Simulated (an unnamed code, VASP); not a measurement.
## GaP: VASP beside the unnamed code

One calculation is typed for both programs; each brings its own data sets. How far apart do they land? The cell is taken from a series of runs on this material, whose earlier steps may have relaxed, scaled, displaced or heated it; both programs get it as it stands.

Method: plane waves, with VASP 6.6.1 beside it; HSE06, in the unnamed code.

**1. Starting point**

It takes space group F-43m (No. 216, cubic). The conventional cell has a = 5.391 Å, b = 5.391 Å, c = 5.391 Å, α = 90.00°, β = 90.00°, γ = 90.00°. Nearest to Ga lie 4 P at 2.33 Å. Nearest to P lie 4 Ga at 2.33 Å. Farther neighbours are not listed.

**2. The unnamed code: single point, HSE06**

The unnamed code runs on its PAW soft_1 files.

A single point takes one fixed geometry, so differences don't come from the geometry; what else differs is listed under the comparison.

Contents of input.yaml:

```yaml
crystal:
  lattice:
    - [0.0, 5.3905533987, -5.3905533987]
    - [5.3905533987, 5.3905533987, 0.0]
    - [5.3905533987, 0.0, -5.3905533987]
  atoms:
    - { symbol: Ga, position: [0.0, 0.0, 0.0] }
    - { symbol: Ga, position: [0.0, 0.5, 0.0] }
    - { symbol: Ga, position: [0.5, 0.5, 0.0] }
    - { symbol: Ga, position: [0.5, 0.0, 0.0] }
    - { symbol: Ga, position: [0.0, 0.5, 0.5] }
    - { symbol: Ga, position: [0.0, 0.0, 0.5] }
    - { symbol: Ga, position: [0.5, 0.0, 0.5] }
    - { symbol: Ga, position: [0.5, 0.5, 0.5] }
    - { symbol: P, position: [0.875, 0.375, 0.875] }
    - { symbol: P, position: [0.875, 0.875, 0.875] }
    - { symbol: P, position: [0.375, 0.875, 0.875] }
    - { symbol: P, position: [0.375, 0.375, 0.875] }
    - { symbol: P, position: [0.875, 0.875, 0.375] }
    - { symbol: P, position: [0.875, 0.375, 0.375] }
    - { symbol: P, position: [0.375, 0.375, 0.375] }
    - { symbol: P, position: [0.375, 0.875, 0.375] }
kpoints:
  mp_grid: { grid: [2, 2, 2] }
  band_path:
    path:
      - [0.0, 0.0, 0.0]
      - [0.5, 0.0, 0.0]
      - [0.0, 0.5, 0.0]
      - [0.0, 0.0, 0.5]
      - [0.5, 0.5, 0.5]
    npoints: 1
hamiltonian:
  xc: hse06
  pseudopotentials: { kind: paw, paw: { folder: soft_1 } }
scf:
  occupations: { method: fixed }
  n_extra_bands: 9
output:
  eigenvalues: true
  write_density: true
  write_potential: true
  elf: true
  volumetric_format: npy
```

The run is started by

```bash
$ dft run input.yaml --threads 8 --pin off --max-ram 17510MiB --backend cpu --events-out ev --progress --plain --runs-dir out
```

Numbers of over 12 decimals in the logs are rounded to 6 here.

What it wrote:

```text
scf.n_extra_bands = 9 over 72 filled bands (N_el = 144.0): the run solves 81 bands
Engine: dft, aarch64-unknown-linux-gnu
Pseudopotentials: kind: paw
Pseudopotential: Ga, paw, valence charge 13, recommended cutoff 420 eV (normal), soft_1/Ga.paw
Pseudopotential: P, paw, valence charge 5, recommended cutoff 420 eV (normal), soft_1/P.paw
Functional definition: HSE06
  parameter a = 0.25
  parameter omega = 0.11/bohr
  exchange = pbe_x - a*pbe_x_sr(omega) + a*exact_x_sr(omega)
  correlation = pbe_c
davidson cushion auto → on  (no smearing: the cushion is to keep the highest requested band from converging to the state above it; pin scf.eigensolver.cushion to override)
Crystal: 16 atoms, lattice volume = 313.278 Å³
Basis set: ecut = 420 eV, 6183 PW (Γ)
Bands: 81, of which v1, the nominal top of the filled ones, is band 72 counted from 1 (71 counted from 0)
Symmetry: 192 space group operations
Space group: F-43m (ITA 216), of the structure as read, at distance tolerance 6.8e-5 Å
k-points: 3 of 8
Non-local potential: Ga, projectors of the file, l = 0: 2, l = 1: 2, l = 2: 3, l = 3: 1
Non-local potential: P, projectors of the file, l = 0: 2, l = 1: 2, l = 2: 1
PAW form: soft (Blöchl's): semilocal exchange-correlation on the pseudo side does not see the compensation charge
PAW frozen core: Ga, regenerated for the run's functional, and the local potential with it (the file was generated under x = pbe(κ = 0.804, μ = 0.219515), c = pbe(β = 0.066725))
PAW frozen core: P, regenerated for the run's functional, and the local potential with it (the file was generated under x = pbe(κ = 0.804, μ = 0.219515), c = pbe(β = 0.066725))
PAW one-centre angular grid: Ga, 590 points (default); XC on 64 Gauss nodes
PAW one-centre angular grid: P, 110 points (default); XC on 64 Gauss nodes
Initial density: superposition of atomic densities (chi_scale 0.1, normalization cell, long waves kept (reshape's long-wave potential 0.00 eV rms))
Initial wavefunctions: pseudopotential atomic-orbital guess
Functional: x = pbe(κ = 0.804, μ = 0.219515), c = pbe(β = 0.066725), warm-up for x = pbe(κ = 0.804, μ = 0.219515) + 0.25 (exact − pbe) at short range (hse, ω = 0.207870 Å⁻¹), c = pbe(β = 0.066725); HSE06 as pw.x's `hse` composes it (authors' and Libxc's form: `xc: wpbeh`)
SCF iter   1: F=—  HF=-36315.928105 eV  |F-HF|=—  |Δ(HF+E_count)|=         —  Δρ=4.73e-2  dr2=6.09e0  ethr=1.00e-1  ⟨swp⟩=5.0  Hψ=763  notcnv=0
preconditioner: auto → none  [insulator: Δε(μ)=1.955 eV  Ē_g=13.079 eV  n_scr=64 (ndim 8)  ℏωp=25.2 eV  f_vac=0.000]
SCF iter   2: F=—  HF=-36315.047268 eV  |F-HF|=—  |Δ(HF+E_count)|=   8.81e-1  Δρ=2.49e-2  dr2=1.05e0  ethr=4.23e-3  ⟨swp⟩=4.3  Hψ=661  notcnv=0
SCF iter   3: F=—  HF=-36315.039077 eV  |F-HF|=—  |Δ(HF+E_count)|=   8.19e-3  Δρ=6.92e-3  dr2=1.27e-1  ethr=7.31e-4  ⟨swp⟩=3.3  Hψ=711  notcnv=0  defer=1
iter 4 solved again at ethr=6.71e-6 eV; its pass at ethr=8.80e-5 eV (dr2=9.66e-3 eV) is discarded
SCF iter   4: F=—  HF=-36314.993283 eV  |F-HF|=—  |Δ(HF+E_count)|=   4.58e-2  Δρ=2.93e-3  dr2=9.63e-3  ethr=6.71e-6  ⟨swp⟩=3.0  Hψ=1444  notcnv=0  defer=1
SCF iter   5: F=—  HF=-36314.990985 eV  |F-HF|=—  |Δ(HF+E_count)|=   2.30e-3  Δρ=5.61e-4  dr2=4.58e-4  ethr=6.69e-6  ⟨swp⟩=3.3  Hψ=661  notcnv=0  defer=1
SCF iter   6: F=-36314.991109 eV  HF=-36314.991115 eV  |F-HF|=5.61e-6  |Δ(HF+E_count)|=   1.29e-4  Δρ=5.44e-5  dr2=1.10e-5  ethr=3.18e-7  ⟨swp⟩=5.0  Hψ=682  notcnv=0  defer=1
SCF 1 stopped early in 6 iterations: F = -36314.991109 eV  dr2 = 1.10e-5
  greatest PAW one-centre occupation: 0.994 electrons in one spin orbital (limit 2), on the Ga atom at site 7 (counted from 0), in its partial waves of l = 2
Initial density: handed on by an earlier stage of this run
Initial wavefunctions: those handed on with the density
Functional: x = pbe(κ = 0.804, μ = 0.219515) + 0.25 (exact − pbe) at short range (hse, ω = 0.207870 Å⁻¹), c = pbe(β = 0.066725); HSE06 as pw.x's `hse` composes it (authors' and Libxc's form: `xc: wpbeh`)
Exchange kernel: α = 0.2500, screened, ω = 0.2079 Å⁻¹, Wigner–Seitz truncation, v(0) = 1019.1732 eV·Å³, q-mesh 2×2×2, nearest image of the exchange supercell L = 15.25 Å, pair-density grid 30×30×30, without the augmentation charges, whose exchange is taken in its separable form by FFT convolution over the k-point mesh (sized by the pseudopotential files, 45×45×45 at the most), smooth part of the exact exchange by density-matrix convolution
Frozen-core exchange: fock
SCF iter   1: F=—  HF=-36323.801769 eV  |F-HF|=—  |Δ(HF+E_count)|=         —  Δρ=1.43e-2  dr2=2.64e-1  ethr=7.61e-8  ⟨swp⟩=9.0  Hψ=1971  notcnv=0
preconditioner: auto → none  [insulator: Δε(μ)=2.213 eV  Ē_g=15.838 eV  n_scr=64 (ndim 8)  ℏωp=25.2 eV  f_vac=0.010]
SCF iter   2: F=—  HF=-36323.681714 eV  |F-HF|=—  |Δ(HF+E_count)|=   1.20e-1  Δρ=2.31e-3  dr2=1.98e-2  ethr=7.61e-8  ⟨swp⟩=6.7  Hψ=1391  notcnv=0
SCF iter   3: F=—  HF=-36323.745434 eV  |F-HF|=—  |Δ(HF+E_count)|=   6.37e-2  Δρ=2.53e-3  dr2=8.55e-3  ethr=7.61e-8  ⟨swp⟩=6.3  Hψ=1303  notcnv=0
SCF iter   4: F=—  HF=-36323.743799 eV  |F-HF|=—  |Δ(HF+E_count)|=   1.63e-3  Δρ=6.06e-4  dr2=6.76e-4  ethr=7.61e-8  ⟨swp⟩=4.0  Hψ=1019  notcnv=0
SCF iter   5: F=—  HF=-36323.745459 eV  |F-HF|=—  |Δ(HF+E_count)|=   1.66e-3  Δρ=2.52e-4  dr2=1.11e-4  ethr=7.61e-8  ⟨swp⟩=4.3  Hψ=972  notcnv=0
SCF iter   6: F=-36323.745410 eV  HF=-36323.745411 eV  |F-HF|=6.42e-7  |Δ(HF+E_count)|=   4.78e-5  Δρ=1.96e-5  dr2=1.42e-5  ethr=6.81e-8  ⟨swp⟩=3.0  Hψ=689  notcnv=0
SCF 2 stopped early in 6 iterations: F = -36323.745410 eV  dr2 = 1.42e-5
hybrid outer 1: dexx = +7.379e-2 eV, tail = 3.13e-4 eV
Exchange kernel: α = 0.2500, screened, ω = 0.2079 Å⁻¹, Wigner–Seitz truncation, v(0) = 1019.1732 eV·Å³, q-mesh 2×2×2, nearest image of the exchange supercell L = 15.25 Å, pair-density grid 30×30×30, without the augmentation charges, whose exchange is taken in its separable form by FFT convolution over the k-point mesh (sized by the pseudopotential files, 45×45×45 at the most), smooth part of the exact exchange by density-matrix convolution
Frozen-core exchange: fock
SCF iter   1: F=—  HF=-36323.743330 eV  |F-HF|=—  |Δ(HF+E_count)|=         —  Δρ=6.26e-5  dr2=1.87e-5  ethr=1.09e-6  ⟨swp⟩=3.0  Hψ=607  notcnv=0
preconditioner: auto → none  [insulator: Δε(μ)=2.234 eV  Ē_g=15.641 eV  n_scr=64 (ndim 8)  ℏωp=25.2 eV  f_vac=0.010]
iter 2 solved again at ethr=5.91e-10 eV; its pass at ethr=1.15e-8 eV (dr2=8.51e-7 eV) is discarded
SCF iter   2: F=—  HF=-36323.743329 eV  |F-HF|=—  |Δ(HF+E_count)|=   1.37e-6  Δρ=1.69e-5  dr2=2.60e-6  ethr=5.91e-10  ⟨swp⟩=2.7  Hψ=1390  notcnv=0
SCF iter   3: F=—  HF=-36323.743343 eV  |F-HF|=—  |Δ(HF+E_count)|=   1.36e-5  Δρ=1.23e-5  dr2=8.93e-7  ethr=5.91e-10  ⟨swp⟩=4.7  Hψ=886  notcnv=0
SCF iter   4: F=-36323.743342 eV  HF=-36323.743342 eV  |F-HF|=6.13e-8  |Δ(HF+E_count)|=   5.14e-7  Δρ=3.39e-6  dr2=7.97e-8  ethr=5.74e-10  ⟨swp⟩=3.3  Hψ=776  notcnv=0
SCF 3 converged in 4 iterations: F = -36323.743342 eV  dr2 = 7.97e-8
hybrid outer 2: dexx = +1.345e-5 eV, tail = 4.94e-7 eV, Δε = 2.51e-3 eV (about 1.07e-4 eV left of the loop's levels)
the search or the solves at the SCF's close seem to have found levels that the self-consistency loop had missed (the run counts 1). By its estimate they hold under 1e-12 electrons; where the run keeps them, the occupations were computed again with them
NSCF: frozen V_eff on 5 k-points
hybrid SCF converged: 2 outer / 10 inner (+6 warm-up), last move |dexx| = 1.34e-5 eV, tail = 4.94e-7 eV
Stability not checked: this state was not tested for a lower state beside it, because the functional holds exact exchange (a hybrid, or Hartree-Fock), whose exchange loop this test does not read (fock_operator; see scf.lower_state_search)
Free energy (F): -36323.743340 eV
Frozen-core exchange: fock
Harris-Foulkes:  -36323.743340 eV  (|F-HF|=6.13e-8)
Internal energy: -36323.743340 eV  (E = F + TS)
E sigma→0 (E₀):  -36323.743340 eV
Fermi energy:    7.071664 eV
--- Per-component energies (eV) ---
  E_band       = -714.030774
  E_kinetic    = 1451.888749
  E_local      = -13257.571194  (includes V_loc(G=0)·N_el)
  E_nonlocal   = -475.694882
  E_hartree    = 8103.827091
  E_xc         = -883.767010
  E_vxc        = -760.603123  (∫ρ·V_xc dr)
  E_exx        = -451.416890  (= α·E_x^exact, valence–valence)
  E_paw        = -20193.361033  (= ΣΔE_a)
  E_vpaw       = -2976.852716  (= ΣTr[D̂ρ^β])
  E_aug_tail   = -0.001410  (compensation charges beyond the density's cutoff)
  E_ewald      = -10617.939551
  E_core_change = 0.292789  (= ΣΔE_core)
  E_smearing   = -0.000000  (= −TS)
  E_closure    = -0.000000  (closes the sum)
  Σ components = -36323.743340   (vs F -36323.743340, Δ=7.28e-12)
--- Band table (eV) ---
  k-point 0: bands = [... 68 lower, 5.8066, 7.0717, 7.0717, 7.0717, 9.3065, 9.3065, 9.3065, 9.6278, ... 5 higher]
  k-point 1: bands = [... 68 lower, 6.3296, 6.3296, 6.3296, 6.3296, 10.2647, 10.2647, 10.2949, 10.2949, ... 5 higher]
  k-point 2: bands = [... 68 lower, 5.7187, 5.7187, 5.7187, 5.7187, 9.9933, 9.9933, 11.1956, 11.1956, ... 5 higher]
```

The job ended after 41 s (8 threads of Arm Neoverse V1, shared host; peak memory 2.1 GiB).

[end of part 1 of 2]

[Lines on the potential files, build, host, timing and source positions are cut from VASP's logs without a mark.]

[Logs are printed without paths, hosts, clocks, repeated set-up lines and the standing remarks that a program may print on its own settings, such as how far it seeks lower states.]

[Hosts, paths, dates, database ids (printed as entryN), source tags and the programs' standing remarks are cut or masked in the printed files.]

[VASP runs that did not converge can be left out without a line of their own.]
